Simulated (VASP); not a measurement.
# GaPt (Fm-3m) in VASP: a series of runs

The runs below take GaPt through single point, with PBE.

Program: VASP 6.6.1. These are calculated values, not measurements. Logs are shortened: lines on timing, memory, paths and dates and some standing lists are left out, and cuts for length are marked.

## (1) The cell of the first run

The structure is cubic, space group Fm-3m (No. 225). The conventional cell has a = 5.163 Å, b = 5.163 Å, c = 5.163 Å, α = 90.00°, β = 90.00°, γ = 90.00°. Ga (site symmetry m-3m) has 6 Pt at 2.58 Å within 3.4 Å. Within 3.4 Å of Pt (site symmetry m-3m) lie 6 Ga at 2.58 Å.

The cell was generated, and may not be a known phase.

## (2) Single point, PBE

File INCAR:

```
ALGO = Normal
EDIFF = 1E-6
ENCUT = 500
GGA = PE
GGA_COMPAT = F
ISIF = 2
ISMEAR = 0
LASPH = T
LCHARG = F
LREAL = F
LWAVE = F
NBANDS = 18
NELM = 120
PREC = Accurate
SIGMA = 0.1
```

File KPOINTS:

```
k-points
0
Gamma
  6 6 6
```

File POSCAR:

```
GaPt
1.0
    0.0000000000      2.5817062249      2.5817062249
    2.5817062249      0.0000000000      2.5817062249
    2.5817062249      2.5817062249      0.0000000000
Ga Pt
1 1
Direct
    0.0000000000      0.0000000000      0.0000000000
    0.5000000000      0.5000000000      0.5000000000
```

Potentials or basis: VASP PAW PBE potentials, release 64 (Ga_d, Pt).

The run is started by

```bash
$ cat potpaw_PBE.64/Ga_d/POTCAR potpaw_PBE.64/Pt/POTCAR > POTCAR
$ mpirun -np 1 vasp_std > vasp.out
```

OUTCAR:

```text
EDIFF = 1E-6
   ENCUT = 500
   GGA = PE
   ISIF = 2
   ISMEAR = 0
   LASPH = T
   LREAL = F
   NELM = 120
   PREC = Accurate

 ion  position               nearest neighbor table
   1  0.000  0.000  0.000-   2 2.58   2 2.58   2 2.58   2 2.58   2 2.58   2 2.58
   2  0.500  0.500  0.500-   1 2.58   1 2.58   1 2.58   1 2.58   1 2.58   1 2.58

  LATTYP: Found a face centered cubic cell.
 ALAT       =     5.1634124498

  Lattice vectors:

 A1 = (   0.0000000000,   2.5817062249,   2.5817062249)
 A2 = (   2.5817062249,   0.0000000000,   2.5817062249)
 A3 = (   2.5817062249,   2.5817062249,   0.0000000000)

Analysis of symmetry for initial positions (statically):
=====================================================================
 Subroutine PRICEL returns:
 Original cell was already a primitive cell.

 Routine SETGRP: Setting up the symmetry group for a
 face centered cubic supercell.

 Subroutine GETGRP returns: Found 48 space group operations
 (whereof 48 operations were pure point group operations)
 out of a pool of 48 trial point group operations.

The static configuration has the point symmetry O_h .

Analysis of symmetry for dynamics (positions and initial velocities):
=====================================================================
 Subroutine PRICEL returns:
 Original cell was already a primitive cell.

 Routine SETGRP: Setting up the symmetry group for a
 face centered cubic supercell.

 Subroutine GETGRP returns: Found 48 space group operations
 (whereof 48 operations were pure point group operations)
 out of a pool of 48 trial point group operations.

The dynamic configuration has the point symmetry O_h .

 Subroutine INISYM returns: Found 48 space group operations
 (whereof 48 operations are pure point group operations),
 and found     1 'primitive' translations

----------------------------------------------------------------------------------------

                                     Primitive cell

  volume of cell :      34.4152

  direct lattice vectors                    reciprocal lattice vectors
     0.000000000  2.581706225  2.581706225    -0.193670370  0.193670370  0.193670370
     2.581706225  0.000000000  2.581706225     0.193670370 -0.193670370  0.193670370
     2.581706225  2.581706225  0.000000000     0.193670370  0.193670370 -0.193670370

  length of vectors
     3.651083957  3.651083957  3.651083957     0.335446921  0.335446921  0.335446921

  position of ions in fractional coordinates (direct lattice)
     0.000000000  0.000000000  0.000000000
     0.500000000  0.500000000  0.500000000

  ion indices of the primitive-cell ions
   primitive index   ion index
                 1           1
                 2           2

----------------------------------------------------------------------------------------

 KPOINTS: k-points

Automatic generation of k-mesh.
 Grid dimensions read from file:
 generate k-points for:    6    6    6

 Generating k-lattice:

  Cartesian coordinates                     Fractional coordinates (reciprocal lattice)
    -0.032278395  0.032278395  0.032278395     0.166666667  0.000000000  0.000000000
     0.032278395 -0.032278395  0.032278395     0.000000000  0.166666667  0.000000000
     0.032278395  0.032278395 -0.032278395     0.000000000  0.000000000  0.166666667

  Length of vectors
     0.055907820  0.055907820  0.055907820

  Shift w.r.t. Gamma in fractional coordinates (k-lattice)
     0.000000000  0.000000000  0.000000000

 Subroutine IBZKPT returns following result:
 ===========================================

 Found     16 irreducible k-points:

 Following reciprocal coordinates:
            Coordinates               Weight
  0.000000  0.000000  0.000000      1.000000
  0.166667  0.000000  0.000000      8.000000
  0.333333  0.000000  0.000000      8.000000
  0.500000  0.000000  0.000000      4.000000
  0.166667  0.166667  0.000000      6.000000
  0.333333  0.166667  0.000000     24.000000
[... 8 lines left out ...]
 -0.333333  0.333333  0.166667     24.000000
 -0.333333  0.500000  0.166667     12.000000
   k-points           NKPTS =     16   k-points in BZ     NKDIM =     16   number of bands    NBANDS=     18
   number of dos      NEDOS =    301   number of ions     NIONS =      2
   total plane-waves  NPLWV =  21952
   dimension x,y,z NGX =    28 NGY =   28 NGZ =   28
   dimension x,y,z NGXF=    56 NGYF=   56 NGZF=   56
   ions per type =               1   1
   NGX,Y,Z   is equivalent  to a cutoff of  12.75, 12.75, 12.75 a.u.
   NGXF,Y,Z  is equivalent  to a cutoff of  25.50, 25.50, 25.50 a.u.
 SYSTEM =  unknown system
   PREC   = accura    normal or accurate (medium, high low for compatibility)
   ISTART =      0    job   : 0-new  1-cont  2-samecut
   ICHARG =      2    charge: 1-file 2-atom 10-const
   ISPIN  =      1    spin polarized calculation?
   LNONCOLLINEAR =      F non collinear calculations
   LSORBIT =      F    spin-orbit coupling
   LASPH  =      T    aspherical Exc in radial PAW
   ENCUT  =  500.0 eV  36.75 Ry    6.06 a.u.   6.66  6.66  6.66*2*pi/ulx,y,z
   NELM   =    120;   NELMIN=  2; NELMDL= -5     # of ELM steps
   EDIFF  = 0.1E-05   stopping-criterion for ELM
   LREAL  =      F    real-space projection
   EDIFFG = 0.1E-04   stopping-criterion for IOM
   NSW    =      0    number of steps for IOM
   IBRION =     -1    ionic relax: 0-MD 1-quasi-New 2-CG
   NFREE  =      0    steps in history (QN), initial steepest desc. (CG)
   ISIF   =      2    stress and relaxation
   ISYM   =      2    0-nonsym 1-usesym 2-fastsym
   POTIM  = 0.5000    time-step for ionic-motion
   TEBEG  =    0.0;   TEEND  =   0.0 temperature during run
   PSTRESS=    0.0 pullay stress
   NELECT =      23.0000    total number of electrons
   NUPDOWN=      -1.0000    fix difference up-down
   EMIN   =  10.00;   EMAX   =-10.00  energy-range for DOS
   EFERMI =   0.00;   METHOD = LEGACY
   ISMEAR =     0;   SIGMA  =   0.10  broadening in eV -4-tet -1-fermi 0-gaus
   EFERMI_NEDOS =   21; number of points for ismear=-14 and -15
   IALGO  =     38    algorithm
   IMIX   =      4    mixing-type and parameters
     AMIX     =   0.40;   BMIX     =  1.00
     AMIX_MAG =   1.60;   BMIX_MAG =  1.00
  volume/ion in A,a.u.               =      17.21       116.12
  Fermi-wavevector in a.u.,A,eV,Ry     =   1.431311  2.704785 27.873585  2.048651
  Thomas-Fermi vector in A             =   2.551061
   LORBIT       =      0    0 simple, 1 ext, 2 COOP (PROOUT), +10 PAW based schemes
   GGA     = PE    functional components
   LHFCALC =     F    Hartree Fock is set to
   AEXX    =    0.0000 exact exchange contribution
   IVDW    =     0    specifies the selected vdW correction
   LEPSILON=     F    determine dielectric tensor
   LRPA    =     F    only Hartree local field effects (RPA)
 non-spin polarized calculation
 Gauss-broadening in eV      SIGMA  =   0.10
  energy-cutoff  :      500.00
  volume of cell :       34.42
 maximum number of plane-waves:       893
 NGX is ok and might be reduce to    28
   NGX = 13   NGY = 13   NGZ = 13

 number of electron      23.0000008 magnetization

 Free energy of the ion-electron system (eV)
  ---------------------------------------------------
  ext. energy  EPLUGINS =         0.00000000
  ---------------------------------------------------
  free energy    TOTEN  =        -9.72454701 eV

  energy without entropy =       -9.71960246  energy(sigma->0) =       -9.72207473

 E-fermi :   7.2781     XC(G=0): -11.9774

 val. band max:        7.1961668384   @ k =   0.5000   0.3333   0.0000
 cond. band min:       7.4082042498   @ k =   0.5000   0.5000   0.0000
 fundamental gap:      0.2120374114
 Fermi energy:         7.2781224174

 k-point     1 :       0.0000    0.0000    0.0000
  band No.  band energies     occupation
      1      -7.3157      2.00000
      2      -7.3157      2.00000
      3      -7.2240      2.00000
      4      -7.2240      2.00000
      5      -7.2240      2.00000
      6      -2.8661      2.00000
[... 10 lines left out ...]
     17      21.8311      0.00000
     18      21.8335      0.00000

 k-point     2 :       0.1667    0.0000    0.0000
  band No.  band energies     occupation
      1      -7.2966      2.00000
      2      -7.2966      2.00000
      3      -7.2190      2.00000
      4      -7.2099      2.00000
      5      -7.2099      2.00000
      6      -2.3356      2.00000
[... 10 lines left out ...]
     17      19.9399      0.00000
     18      20.0496      0.00000

 k-point     3 :       0.3333    0.0000    0.0000
  band No.  band energies     occupation
      1      -7.2605      2.00000
      2      -7.2605      2.00000
      3      -7.2091      2.00000
      4      -7.1785      2.00000
      5      -7.1785      2.00000
      6      -0.8145      2.00000
[... 10 lines left out ...]
     17      17.6058      0.00000
     18      20.1883      0.00000

 k-point     4 :       0.5000    0.0000    0.0000
  band No.  band energies     occupation
      1      -7.2439      2.00000
      2      -7.2439      2.00000
      3      -7.2041      2.00000
      4      -7.1607      2.00000
      5      -7.1607      2.00000
      6       1.3501      2.00000
[... 207 lines left out ...]
      4      -7.1686      2.00000
      5      -7.1568      2.00000
      6       0.0707      2.00000
[... 10 lines left out ...]
     17      18.5471      0.00000
     18      22.8960      0.00000

 k-point    15 :      -0.3333    0.3333    0.1667
  band No.  band energies     occupation
      1      -7.2927      2.00000
      2      -7.2425      2.00000
      3      -7.1967      2.00000
      4      -7.1893      2.00000
      5      -7.1468      2.00000
      6       0.8499      2.00000
[... 10 lines left out ...]
     17      20.4586      0.00000
     18      21.2975      0.00000

 k-point    16 :      -0.3333    0.5000    0.1667
  band No.  band energies     occupation
      1      -7.3111      2.00000
      2      -7.2529      2.00000
      3      -7.2314      2.00000
      4      -7.1663      2.00000
      5      -7.1378      2.00000
      6       0.4980      2.00000
[... 10 lines left out ...]
     17      21.3919      0.00000
     18      21.6916      0.00000

------------------------ aborting loop because EDIFF is reached ----------------------------------------

  FORCE on cell =-STRESS in cart. coord.  units (eV):
  Direction    XX          YY          ZZ          XY          YZ          ZX
  --------------------------------------------------------------------------------------
  -------------------------------------------------------------------------------------
  Total        0.0520450      0.0520450      0.0520450      0.0000000      0.0000000      0.0000000
  in kB        2.4229188      2.4229188      2.4229188      0.0000000      0.0000000      0.0000000
  external PRESSURE =       2.4229188 kB  Pullay stress =       0.0000000 kB

 VOLUME and BASIS-vectors are now :
 -----------------------------------------------------------------------------
  energy-cutoff  :      500.00
  volume of cell :       34.42
      direct lattice vectors                 reciprocal lattice vectors
     0.000000000  2.581706225  2.581706225    -0.193670370  0.193670370  0.193670370
     2.581706225  0.000000000  2.581706225     0.193670370 -0.193670370  0.193670370
     2.581706225  2.581706225  0.000000000     0.193670370  0.193670370 -0.193670370

 POSITION                                       TOTAL-FORCE (eV/Angst)
 -----------------------------------------------------------------------------------
      0.00000      0.00000      0.00000         0.000000     -0.000000     -0.000000
      2.58171      2.58171      2.58171         0.000000      0.000000      0.000000
 -----------------------------------------------------------------------------------
    total drift:                                0.000000      0.000000      0.000000

  FREE ENERGIE OF THE ION-ELECTRON SYSTEM (eV)
  ---------------------------------------------------
  free  energy   TOTEN  =        -9.7245470086 eV

  energy  without entropy=       -9.7196024582  energy(sigma->0) =       -9.72207473
```

It used 14 s of CPU time on 1 thread of Intel(R) Xeon(R) Processor (Emerald Rapids), on a shared host.

What came out:

```yaml
Free_energy: -9.7245 eV
Pressure: 0.2 GPa
Band_gap_on_the_k_mesh: zero (an odd number of electrons rules out a gap without spin polarisation)
```

Caveat: spin-orbit coupling is left out, which moves the levels of the heavy elements.

## (3) Single point, PBE

This run uses another cell than the first one, of 14.03 Å³/atom.

File INCAR:

```
PREC = Accurate
ENCUT = 500
EDIFF = 1E-6
ISMEAR = 0
SIGMA = 0.1
LREAL = False
LASPH = True
NELM = 120
ALGO = Normal
ISIF = 2
LWAVE = False
LCHARG = False
GGA = PE
NBANDS = 18
GGA_COMPAT = False
```

File KPOINTS:

```
Automatic mesh
0
Gamma
  6 6 6
```

File POSCAR:

```
GaPt
1.0
    0.0000000000      2.4116065900      2.4116065900
    2.4116065900      0.0000000000      2.4116065900
    2.4116065900      2.4116065900      0.0000000000
Ga Pt
1 1
Direct
    0.0000000000      0.0000000000      0.0000000000
    0.5000000000      0.5000000000      0.5000000000
```

Potentials or basis: VASP PAW PBE potentials, release 64 (Ga_d, Pt).

The run is started by

```bash
$ cat potpaw_PBE.64/Ga_d/POTCAR potpaw_PBE.64/Pt/POTCAR > POTCAR
$ mpirun -np 1 vasp_std > vasp.out
```

It took 9.1 s on 1 thread of Intel Xeon (Emerald Rapids), shared host; peak memory 0.16 GiB.

The run converged. Its results:

* Free energy: -8.9656 eV
* Pressure: 46.3 GPa
* Band gap on the k mesh: zero (an odd number of electrons rules out a gap without spin polarisation)

Levels at points of the mesh, in eV from the Fermi level:
```
           k point  band 9  band 10  band 11  band 12  band 13  band 14
(0.00, 0.00, 0.00)   -3.84    -3.19    -3.19     5.79     5.79     5.79
(0.50, 0.00, 0.00)   -5.18    -2.58    -2.58    -1.18     7.54     9.19
(0.50, 0.50, 0.00)   -2.58    -2.11    -2.11     0.40     1.25     1.25
```

Caveat: the k points lie up to 0.38 Å⁻¹ apart, too coarse for converged energies and pressures of a metal; spin-orbit coupling is left out, which moves the levels of the heavy elements.

## (4) Single point, PBE

This run uses another cell than the first one, of 17.25 Å³/atom.

File INCAR:

```
SYSTEM = GaPt
PREC     = Accurate       ! precision mode
ENCUT    = 500            ! plane-wave cutoff, eV
EDIFF    = 1E-6           ! SCF threshold, eV
ISMEAR   = 0              ! smearing method
SIGMA    = 0.1            ! smearing width, eV
LREAL    = .False.        ! projectors in reciprocal space
LASPH    = .True.         ! aspherical terms in the spheres
NELM     = 120            ! most SCF steps
ALGO     = Normal         ! electronic algorithm
ISIF     = 2              ! what is computed and relaxed
LWAVE    = .False.        ! write WAVECAR
LCHARG   = .False.        ! write CHGCAR
GGA      = PE             ! functional
NBANDS   = 18             ! bands
GGA_COMPAT= .False.
```

File KPOINTS:

```
Automatic mesh
0
Gamma
  18 18 18
  0 0 0
```

File POSCAR:

```
GaPt
1.0
    0.0000000000      2.5838775709      2.5838775709
    2.5838775709      0.0000000000      2.5838775709
    2.5838775709      2.5838775709      0.0000000000
Ga Pt
1 1
Direct
    0.0000000000      0.0000000000      0.0000000000
    0.5000000000      0.5000000000      0.5000000000
```

The run is started by

```bash
$ cat potpaw_PBE.64/Ga_d/POTCAR potpaw_PBE.64/Pt/POTCAR > POTCAR
$ mpirun -np 1 vasp_std > vasp.out
```

Wall time 1.9 min (1 thread of Intel Xeon 8481C, shared host); peak memory 0.25 GiB.

The run converged. Its results:

```yaml
Free_energy: -9.7203 eV
Pressure: 0.2 GPa
Band_gap_on_the_k_mesh: zero (an odd number of electrons rules out a gap without spin polarisation)
```

Levels at points of the mesh, in eV from the Fermi level:
```csv
k point,band 7,band 8,band 9,band 10,band 11,band 12,band 13,band 14,band 15,band 16
"(0.00, 0.00, 0.00)",-3.01,-3.01,-3.01,-2.67,-2.67,5.10,5.10,5.10,9.99,10.01
"(0.50, 0.00, 0.00)",-6.08,-4.04,-4.04,-2.09,-2.09,-1.14,6.98,8.26,8.26,8.75
"(0.50, 0.50, 0.00)",-3.87,-2.90,-2.22,-1.76,-1.76,-0.08,1.35,1.35,4.65,10.05
```

Caveat: spin-orbit coupling is left out, which moves the levels of the heavy elements.

## (5) Summary

| cell | k mesh | gap on the mesh (eV) | pressure (GPa) |
| --- | --- | --- | --- |
| a = 3.651 Å, angles 60.0°, 2 atoms | 6 × 6 × 6 | none | 0.2 |
| a = 3.411 Å, angles 60.0°, 2 atoms | 6 × 6 × 6 | none | 46.3 |
| a = 3.654 Å, angles 60.0°, 2 atoms | 18 × 18 × 18 | none | 0.2 |

Alike in all rows: task single point; level PBE; potentials or basis VASP PAW PBE potentials, release 64 (Ga_d, Pt); no spin polarisation; cutoff (eV) 500; smearing gaussian 0.1 eV.

Caveats: some runs use coarse meshes; spin-orbit coupling is left out, which moves the levels of the heavy elements.

Absolute energies hang on the potentials; compare differences alone.

The gap in the log of VASP goes by the Fermi energy; the results here count the filled bands.